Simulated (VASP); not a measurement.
# How U changes linear Cu chain, spacing 2.521 A

Aim: follow the moments and the gap of linear Cu chain, spacing 2.521 A as U grows.

Main program and level: VASP 6.6.1; LDA, spin-polarised from a ferromagnetic start; plane waves and PAW (Cu), in the first sound run; inputs show where later runs differ.

## (1) Set-up

The cell holds 2 atoms: 2 Cu. Cell: a = 12.000 Å, b = 12.000 Å, c = 5.042 Å, α = 90.0°, β = 90.0°, γ = 90.0°. It derives from Cu (linear Cu chain, spacing 2.521 A), repeated 1×1×2. model lattice. Vacuum lies along a and b. The structure's axis is c.

Coordinates:

```
Cu
1.0
    12.00000    0.00000    0.00000
     0.00000   12.00000    0.00000
     0.00000    0.00000    5.04200
Cu
2
Direct
  0.50000 0.50000 0.00000
  0.50000 0.50000 0.50000
```

## (2) Series over U, start order fm, U 0

U penalises partly filled orbitals; repeating the run over U shows how far moments and gap depend on it.

Input file INCAR:

```
SYSTEM = Cu
PREC = Normal
ENCUT = 360
EDIFF = 1E-06
NELM = 150
ISMEAR = 1
SIGMA = 0.1
LREAL = .FALSE.
ALGO = Normal
GGA = CA
NBANDS = 20
ISPIN = 2
MAGMOM = 0.6 0.6
LASPH = .TRUE.
LMAXMIX = 4
LORBIT = 11
LWAVE = .FALSE.
LCHARG = .FALSE.
NCORE = 2
AMIX = 0.2
BMIX = 1E-04
AMIX_MAG = 0.8
BMIX_MAG = 1E-04
NEDOS = 1200
```

Input file POSCAR:

```
Cu
1.0
   12.0000000000      0.0000000000      0.0000000000
    0.0000000000     12.0000000000      0.0000000000
    0.0000000000      0.0000000000      5.0420000000
Cu
2
Direct
    0.5000000000      0.5000000000      0.0000000000
    0.5000000000      0.5000000000      0.5000000000
```

Input file KPOINTS:

```
Automatic mesh
0
Gamma
1 1 8
0 0 0
```

Potentials, in the order of the species: Cu (LDA family, release 64).

Command:

```sh
$ mpirun -np 2 vasp_std
```

What it wrote:

```text
[banner, memory and clock lines left out]
running    2 mpi-ranks, on    1 nodes
 distrk:  each k-point on    2 cores,    1 groups
 distr:  one band on    2 cores,    1 groups

 POSCAR found type information on POSCAR Cu
 POSCAR found :  1 types and       2 ions
 LDA part: xc-table for (Slater(with rela. corr.)+CA(PZ))
 , standard interpolation
 POSCAR, INCAR and KPOINTS ok, starting setup
 FFT: planning ... GRIDC
 FFT: planning ... GRID_SOFT
 FFT: planning ... GRID
 WAVECAR not read
 entering main loop
       N       E                     dE             d eps       ncg     rms          rms(c)
DAV:   1     0.126448594423E+03    0.12645E+03   -0.41786E+03   400   0.512E+02
DAV:   2     0.263725996619E+01   -0.12381E+03   -0.10126E+03   408   0.177E+02
DAV:   3    -0.387290320582E+01   -0.65102E+01   -0.62897E+01   508   0.453E+01
DAV:   4    -0.408268461976E+01   -0.20978E+00   -0.20894E+00   504   0.135E+01
DAV:   5    -0.408860130212E+01   -0.59167E-02   -0.59080E-02   520   0.151E+00    0.690E+00
DAV:   6    -0.391379654251E+01    0.17480E+00   -0.37522E+00   552   0.310E+01    0.493E+00
DAV:   7    -0.383184902978E+01    0.81948E-01   -0.33487E-01   512   0.897E+00    0.262E+00
DAV:   8    -0.385354659579E+01   -0.21698E-01   -0.45484E-01   524   0.998E+00    0.215E+00
DAV:   9    -0.383386951601E+01    0.19677E-01   -0.34046E-02   520   0.279E+00    0.160E+00
DAV:  10    -0.380425985640E+01    0.29610E-01   -0.54367E-02   524   0.363E+00    0.132E+00
DAV:  11    -0.380683460408E+01   -0.25747E-02   -0.36296E-03   556   0.732E-01    0.133E+00
DAV:  12    -0.381563046399E+01   -0.87959E-02   -0.10839E-02   460   0.122E+00    0.439E-01
DAV:  13    -0.381327031945E+01    0.23601E-02   -0.17667E-02   508   0.155E+00    0.393E-01
DAV:  14    -0.381697541176E+01   -0.37051E-02   -0.41636E-03   544   0.739E-01    0.998E-01
DAV:  15    -0.381388412798E+01    0.30913E-02   -0.11211E-03   496   0.410E-01    0.588E-01
DAV:  16    -0.381427104728E+01   -0.38692E-03   -0.25446E-04   488   0.208E-01    0.593E-01
DAV:  17    -0.381359881934E+01    0.67223E-03   -0.22978E-03   468   0.562E-01    0.304E-01
DAV:  18    -0.381519423813E+01   -0.15954E-02   -0.13402E-03   508   0.399E-01    0.304E-01
DAV:  19    -0.381600157107E+01   -0.80733E-03   -0.12855E-03   452   0.412E-01    0.166E-01
DAV:  20    -0.381577012040E+01    0.23145E-03   -0.11802E-04   476   0.122E-01    0.205E-01
DAV:  21    -0.381565996773E+01    0.11015E-03   -0.11841E-05   464   0.452E-02    0.208E-01
DAV:  22    -0.381558600424E+01    0.73963E-04   -0.92123E-06   516   0.335E-02    0.230E-01
DAV:  23    -0.381547507847E+01    0.11093E-03   -0.54140E-06   428   0.288E-02    0.273E-01
DAV:  24    -0.381545962017E+01    0.15458E-04   -0.13356E-07   320   0.274E-03    0.274E-01
DAV:  25    -0.381549501790E+01   -0.35398E-04   -0.90429E-07   324   0.135E-02    0.259E-01
DAV:  26    -0.381552217297E+01   -0.27155E-04   -0.33107E-07   320   0.587E-03    0.251E-01
DAV:  27    -0.381558560978E+01   -0.63437E-04   -0.27663E-06   376   0.217E-02    0.227E-01
DAV:  28    -0.381573670145E+01   -0.15109E-03   -0.10112E-05   492   0.409E-02    0.169E-01
DAV:  29    -0.381584377055E+01   -0.10707E-03   -0.44451E-06   456   0.277E-02    0.127E-01
DAV:  30    -0.381591213696E+01   -0.68366E-04   -0.23642E-06   416   0.200E-02    0.962E-02
DAV:  31    -0.381594852328E+01   -0.36386E-04   -0.88088E-07   368   0.116E-02    0.765E-02
DAV:  32    -0.381597147285E+01   -0.22950E-04   -0.85325E-07   308   0.963E-03    0.596E-02
DAV:  33    -0.381598854811E+01   -0.17075E-04   -0.10172E-06   368   0.960E-03    0.426E-02
DAV:  34    -0.381599775101E+01   -0.92029E-05   -0.45055E-07   304   0.797E-03    0.312E-02
DAV:  35    -0.381600441586E+01   -0.66648E-05   -0.13115E-06   364   0.124E-02    0.143E-02
DAV:  36    -0.381600588625E+01   -0.14704E-05   -0.35121E-07   308   0.704E-03    0.827E-03
DAV:  37    -0.381600585722E+01    0.29032E-07   -0.50205E-07   296   0.871E-03
   1 F= -.38160059E+01 E0= -.38156191E+01  d E =-.116021E-02  mag=    -0.2219
```

The job ended after 38 s (2 MPI ranks of AMD EPYC 7R13 (Zen 3), shared host; peak memory 0.35 GiB).

The logs omit lines about the potential files and the build; timing stands in the text.

From OUTCAR (step 2):

```text
ion  position               nearest neighbor table
   1  0.500  0.500  0.000-   2 2.52   2 2.52
   2  0.500  0.500  0.500-   1 2.52   1 2.52

  LATTYP: Found a simple tetragonal cell.
 ALAT       =    12.0000000000
 C/A-ratio  =     0.4201666667

 Subroutine GETGRP returns: Found 16 space group operations
 (whereof 16 operations were pure point group operations)

The static configuration has the point symmetry D_4h.

 Found      5 irreducible k-points:

   k-points           NKPTS =      5   k-points in BZ     NKDIM =      5   number of bands    NBANDS=     20

   dimension x,y,z NGX =    56 NGY =   56 NGZ =   24
   dimension x,y,z NGXF=   112 NGYF=  112 NGZF=   48

   ENCUT  =  360.0 eV  26.46 Ry    5.14 a.u.  18.56 18.56  7.80*2*pi/ulx,y,z

   NELECT =      22.0000    total number of electrons

 k-points in reciprocal lattice and weights: Automatic mesh
   0.00000000  0.00000000  0.00000000       0.125
   0.00000000  0.00000000  0.12500000       0.250
   0.00000000  0.00000000  0.25000000       0.250
   0.00000000  0.00000000  0.37500000       0.250
   0.00000000  0.00000000  0.50000000       0.125

 average (electrostatic) potential at core
       1 -74.9426       2 -74.9426

 E-fermi :  -5.1716

 spin component 1
 k-point     1 :       0.0000    0.0000    0.0000
  band No.  band energies     occupation
    ...
      7      -5.4724      1.00009
      8      -5.4722      1.00009
      9      -5.2449      0.97082
     10      -5.1876      0.63335
     11      -5.1876      0.63335
     12      -1.8574      0.00000
     13      -1.8574      0.00000
     14      -1.3974      0.00000
     15       0.1237      0.00000
     16       0.3110      0.00000
    ...

 k-point     2 :       0.0000    0.0000    0.1250
  band No.  band energies     occupation
    ...
      7      -5.4810      1.00005
      8      -5.4808      1.00006
      9      -5.2861      1.03436
     10      -5.2453      0.97185
     11      -5.2453      0.97185
     12      -2.2818      0.00000
     13      -1.7343      0.00000
     14      -1.7343      0.00000
     15       0.2144      0.00000
     16       0.9869      0.00000
    ...

 k-point     3 :       0.0000    0.0000    0.2500
  band No.  band energies     occupation
    ...
      7      -5.5055      1.00001
      8      -5.5054      1.00001
      9      -5.4146      1.00158
     10      -5.3965      1.00331
     11      -5.3965      1.00331
     12      -3.5053     -0.00000
     13      -1.3819      0.00000
     14      -1.3819      0.00000
     15       0.4865      0.00000
     16       1.2620      0.00000
    ...

 k-point     4 :       0.0000    0.0000    0.3750
  band No.  band energies     occupation
    ...
      7      -5.5964      1.00000
      8      -5.5964      1.00000
      9      -5.5425      1.00000
     10      -5.5423      1.00000
     11      -5.4777      1.00007
     12      -4.5259     -0.00000
     13      -0.8327      0.00000
     14      -0.8327      0.00000
     15       0.7675      0.00000
     16       0.7675      0.00000
    ...

 k-point     5 :       0.0000    0.0000    0.5000
  band No.  band energies     occupation
    ...
      6      -5.8041      1.00000
      7      -5.5862      1.00000
      8      -5.5862      1.00000
      9      -5.5860      1.00000
     10      -5.5860      1.00000
     11      -5.1655      0.44805
     12      -5.1655      0.44805
     13      -0.1114      0.00000
     14      -0.1114      0.00000
     15      -0.1114      0.00000
    ...

 spin component 2
 k-point     1 :       0.0000    0.0000    0.0000
  band No.  band energies     occupation
    ...
      7      -5.5279      1.00000
      8      -5.5277      1.00000
      9      -5.3185      1.02902
     10      -5.2850      1.03401
     11      -5.2850      1.03401
     12      -1.8865      0.00000
     13      -1.8865      0.00000
     14      -1.4341      0.00000
     15       0.1202      0.00000
     16       0.2666      0.00000
    ...

  Total        0.0732310      0.0732310     -5.6249226      0.0000000     -0.0000000      0.0000000
  in kB        0.1615996      0.1615996    -12.4125726      0.0000000     -0.0000000      0.0000000
  external PRESSURE =      -4.0297911 kB  Pullay stress =       0.0000000 kB

  energy-cutoff  :      360.00
  volume of cell :      726.05
      direct lattice vectors                 reciprocal lattice vectors
    12.000000000  0.000000000  0.000000000     0.083333333  0.000000000  0.000000000
     0.000000000 12.000000000  0.000000000     0.000000000  0.083333333  0.000000000
     0.000000000  0.000000000  5.042000000     0.000000000  0.000000000  0.198333994

 POSITION                                       TOTAL-FORCE (eV/Angst)
 -----------------------------------------------------------------------------------
      6.00000      6.00000      0.00000         0.000000      0.000000      0.000000
      6.00000      6.00000      2.52100         0.000000      0.000000     -0.000000
 -----------------------------------------------------------------------------------
    total drift:                                0.000000      0.000000      0.000000

  FREE ENERGIE OF THE ION-ELECTRON SYSTEM (eV)
  ---------------------------------------------------
  free  energy   TOTEN  =        -3.8160058572 eV

  energy  without entropy=       -3.8148456449  energy(sigma->0) =       -3.81561912

 total charge
# of ion       s       p       d       tot
------------------------------------------
    1        0.430   0.055   9.318   9.803
    2        0.430   0.055   9.318   9.803
--------------------------------------------------
tot          0.860   0.110  18.636  19.606

 magnetization (x)
# of ion       s       p       d       tot
------------------------------------------
    1       -0.014  -0.001  -0.073  -0.089
    2       -0.014  -0.001  -0.073  -0.089
--------------------------------------------------
tot         -0.029  -0.002  -0.146  -0.178

[... 4 further parts left out ...]
```

Numbers from this step:

```yaml
electronic_cycles: 37
electrons: 22
free_energy_toten: -3.816 eV
energy_at_zero_smearing: -3.816 eV
fermi_energy: -5.172 eV
moment_of_the_cell_from_the_last_line_of_the_log: -0.2219 μB
labelled_metallic_from_the_levels_on_this_mesh: yes
```

Spin moment in the PAW sphere by atom:

```csv
atom,spin moment in the PAW sphere (μB)
Cu1,-0.0890
Cu2,-0.0890
```

Energy at zero smearing: -3.81562 eV.

## (3) Series over U, start order AFM, U 0

This step: LDA, spin-polarised from an antiferromagnetic start; plane waves and PAW (Cu) (VASP 6.6.1).

INCAR, as its differences from that of step 2:

```diff
@@ -12,3 +12,3 @@
 ISPIN = 2
-MAGMOM = 0.6 0.6
+MAGMOM = 0.6 -0.6
 LASPH = .TRUE.
```

POSCAR is that of step 2.

KPOINTS is that of step 2.

Command:

```sh
$ mpirun -np 2 vasp_std
```

What it wrote:

```text
[... set-up lines as in an earlier step ...]
 entering main loop
       N       E                     dE             d eps       ncg     rms          rms(c)
DAV:   1     0.126469855254E+03    0.12647E+03   -0.43086E+03   400   0.526E+02
DAV:   2     0.263021588518E+01   -0.12384E+03   -0.10156E+03   408   0.178E+02
DAV:   3    -0.376922355900E+01   -0.63994E+01   -0.62534E+01   516   0.457E+01
DAV:   4    -0.398418134352E+01   -0.21496E+00   -0.21397E+00   488   0.135E+01
DAV:   5    -0.399024939442E+01   -0.60681E-02   -0.60365E-02   520   0.153E+00    0.701E+00
DAV:   6    -0.387193017828E+01    0.11832E+00   -0.25755E+00   492   0.256E+01    0.267E+00
DAV:   7    -0.381656322976E+01    0.55367E-01   -0.24413E-01   524   0.831E+00    0.100E+00
DAV:   8    -0.382762833367E+01   -0.11065E-01   -0.67771E-02   536   0.413E+00    0.158E+00
DAV:   9    -0.381875707647E+01    0.88713E-02   -0.71892E-02   496   0.431E+00    0.672E-01
DAV:  10    -0.381608470761E+01    0.26724E-02   -0.72493E-03   468   0.881E-01    0.516E-01
DAV:  11    -0.381511296604E+01    0.97174E-03   -0.10274E-02   536   0.158E+00    0.349E-01
DAV:  12    -0.381491845309E+01    0.19451E-03   -0.35178E-04   552   0.289E-01    0.208E-01
DAV:  13    -0.381471210941E+01    0.20634E-03   -0.22234E-04   532   0.204E-01    0.752E-02
DAV:  14    -0.381478814372E+01   -0.76034E-04   -0.30467E-05   520   0.562E-02    0.352E-02
DAV:  15    -0.381481008246E+01   -0.21939E-04   -0.39591E-05   456   0.797E-02    0.184E-02
DAV:  16    -0.381481406899E+01   -0.39865E-05   -0.19244E-06   392   0.214E-02    0.661E-03
DAV:  17    -0.381481402940E+01    0.39596E-07   -0.74718E-07   340   0.108E-02
   1 F= -.38148140E+01 E0= -.38142824E+01  d E =-.159504E-02  mag=     0.0000
```

It took 19 s on 2 MPI ranks; peak memory 0.33 GiB; 37 s of CPU time.

From OUTCAR (step 3):

```text
The static configuration has the point symmetry D_4h.

 Found      5 irreducible k-points:

   NELECT =      22.0000    total number of electrons

 E-fermi :  -5.1664

 spin component 1
 k-point     1 :       0.0000    0.0000    0.0000
  band No.  band energies     occupation
    ...
      7      -5.4747      1.00006
      8      -5.4745      1.00006
      9      -5.2532      1.00548
     10      -5.2056      0.80514
     11      -5.2056      0.80514
     12      -1.8684      0.00000
     13      -1.8684      0.00000
     14      -1.4057      0.00000
     15       0.1220      0.00000
     16       0.3000      0.00000
    ...

 k-point     2 :       0.0000    0.0000    0.1250
  band No.  band energies     occupation
    ...
      7      -5.4833      1.00004
      8      -5.4831      1.00004
      9      -5.2941      1.03506
     10      -5.2631      1.02140
     11      -5.2631      1.02140
     12      -2.2909      0.00000
     13      -1.7453      0.00000
     14      -1.7453      0.00000
     15       0.2127      0.00000
     16       0.9852      0.00000
    ...

 k-point     3 :       0.0000    0.0000    0.2500
  band No.  band energies     occupation
    ...
      7      -5.5079      1.00001
      8      -5.5078      1.00001
      9      -5.4216      1.00091
     10      -5.4141      1.00128
     11      -5.4141      1.00128
     12      -3.5155     -0.00000
     13      -1.3930      0.00000
     14      -1.3930      0.00000
     15       0.4848      0.00000
     16       1.2604      0.00000
    ...

 k-point     4 :       0.0000    0.0000    0.3750
  band No.  band energies     occupation
    ...
      7      -5.6138      1.00000
      8      -5.6138      1.00000
      9      -5.5449      1.00000
     10      -5.5448      1.00000
     11      -5.4912      1.00002
     12      -4.5382     -0.00000
     13      -0.8438      0.00000
     14      -0.8438      0.00000
     15       0.7565      0.00000
     16       0.7565      0.00000
    ...

  Total       -0.0464808     -0.0464808     -5.7199688      0.0000000      0.0000000      0.0000000
  in kB       -0.1025697     -0.1025697    -12.6223120      0.0000000      0.0000000      0.0000000
  external PRESSURE =      -4.2758171 kB  Pullay stress =       0.0000000 kB

  FREE ENERGIE OF THE ION-ELECTRON SYSTEM (eV)
  ---------------------------------------------------
  free  energy   TOTEN  =        -3.8148140294 eV

  energy  without entropy=       -3.8132189926  energy(sigma->0) =       -3.81428235

 total charge
# of ion       s       p       d       tot
------------------------------------------
    1        0.428   0.055   9.322   9.805
    2        0.428   0.055   9.322   9.805
--------------------------------------------------
tot          0.855   0.110  18.644  19.609

 magnetization (x)
# of ion       s       p       d       tot
------------------------------------------
    1        0.000   0.000  -0.000   0.000
    2       -0.000  -0.000   0.000  -0.000
--------------------------------------------------
tot          0.000   0.000   0.000   0.000

[... 9 parts as in an earlier step ...]

[... 3 further parts left out ...]
```

This step gave:

```
electronic cycles       : 17
free energy (TOTEN)     : -3.815 eV
energy at zero smearing : -3.814 eV
Fermi energy            : -5.166 eV
DOS at the Fermi level  : 9.757 states/eV/cell
```

The spin moment in the PAW sphere vanishes on all atoms.

The density of states has structure finer than the step of the table below, so its rows give means over 0.5 eV, whole bins alone (the curve runs from -3.49 to 7.95 eV). Peaks (eV: height): total -0.48: 42.1, -0.08: 17.0, 6.70: 16.3, 6.94: 15.8; Cu s -2.41: 1.16, 0.00: 1.17, 0.64: 1.29, 1.64: 1.05; Cu p 3.41: 1.21, 3.77: 1.96, 4.33: 1.08, 6.94: 1.23; Cu d -1.04: 13.6, -0.48: 37.8, -0.08: 14.9.

Means over bins of 0.040 eV. Density of states against energy, zero at the Fermi level; means over each step; values in states/eV/cell:

```csv
energy (eV),total,Cu s,Cu p,Cu d
-3.0,0.00124,0,0,0
-2.5,1.58,0.409,0.00541,0.626
-2.0,1.15,0.248,0.0208,0.466
-1.5,1.19,0.188,0.0422,0.560
-1.0,8.09,0.0881,0.0646,7.19
-0.5,25.8,0.600,0.0631,22.7
0.0,7.54,0.365,0.0444,6.32
0.5,1.10,0.339,0.102,0.0129
1.0,0.0403,0.00284,8.6e-4,1.1e-4
1.5,1.07,0.263,0.173,0.00761
2.0,0.0689,0.00898,0.00591,2.5e-4
2.5,0.0397,0.00124,0.00205,1.5e-4
3.0,1.30,0.165,0.295,0.0196
3.5,4.02,0,0.615,0.0341
4.0,2.05,0,0.340,0.0398
4.5,2.03,0,0.261,0.0699
5.0,2.27,0.00146,0.283,0.0884
5.5,2.89,0.255,0.00612,0.0701
6.0,4.63,0.0212,0.287,0.0973
6.5,6.25,0.285,0.213,0.116
7.0,6.56,0.00710,0.340,0.0931
7.5,3.27,3.0e-4,0.0408,0.0143
```

The density of states holds every band computed, so its fall toward the upper end of the range is no gap.

Energy at zero smearing: -3.81428 eV.

(Continued in part 2 of 3.)

[Lines on the potential files, build, host, timing and source positions are cut from VASP's logs without a mark.]

[Logs are printed without paths, hosts, clocks, repeated set-up lines and the standing remarks that a program may print on its own settings, such as how far it seeks lower states.]

[Hosts, paths, dates, database ids (printed as entryN), source tags and the programs' standing remarks are cut or masked in the printed files.]

[In band tables of VASP the shares of atoms and orbitals are scaled to a sum of 1 inside the atoms' spheres.]

[Runs that stopped without an error message from VASP are left out.]
